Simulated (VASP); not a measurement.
```xyz
2
Lattice="0.0000 2.2600 2.2600 2.2600 0.0000 2.2600 2.2600 2.2600 0.0000" Properties=species:S:1:pos:R:3 pbc="T T T"
Ga     0.0000     0.0000     0.0000
N      1.1300     1.1300     1.1300
```

The base run (VASP): PBE GGA, plane waves, VASP's PBE PAW potentials (set 64). Numerical set-up: 520 eV cut-off, 9×9×9 Γ-centred mesh, Gaussian smearing of 0.050 eV, potentials Ga_d N.

One setting is varied; ΔE counts from the base run. The base run took about 8 core-seconds. The timings are rough (shared machines, no repeats); factors under 2 mean little.

| setting | cost over the base run | electronic steps | ΔE (meV/atom) |
|---|---|---|---|
| base run | reference | 13 | 0.0 |
| AMIX = 0.6, BMIX = 3.0, IMIX = 4 | within a factor of 2 | 13 | 0.0 |
| AMIX = 1.0, BMIX = 0.0001, IMIX = 4 | within a factor of 2 | 13 | 0.0 |
| AMIX = 0.2, BMIX = 0.0001, IMIX = 4 | within a factor of 2 | 14 | 0.0 |
| AMIX = 0.6, BMIX = 0.0001, IMIX = 4 | within a factor of 2 | 17 | 0.0 |
| AMIX = 0.05, BMIX = 3.0, IMIX = 1 | about 7 times | 90 | 0.5 |

Charge mixing changes the path to self-consistency, not the converged energy of the same state. The 0.5 meV/atom in the last row is left over from incomplete convergence: with slow linear mixing, the energy change per step can fall below the stopping threshold too early.

Left out are runs that failed, have no time on record or changed the cell.

The compound is GaN in the zinc blende structure, a metastable form; wurtzite is the usual one. The cell was not relaxed at this level.
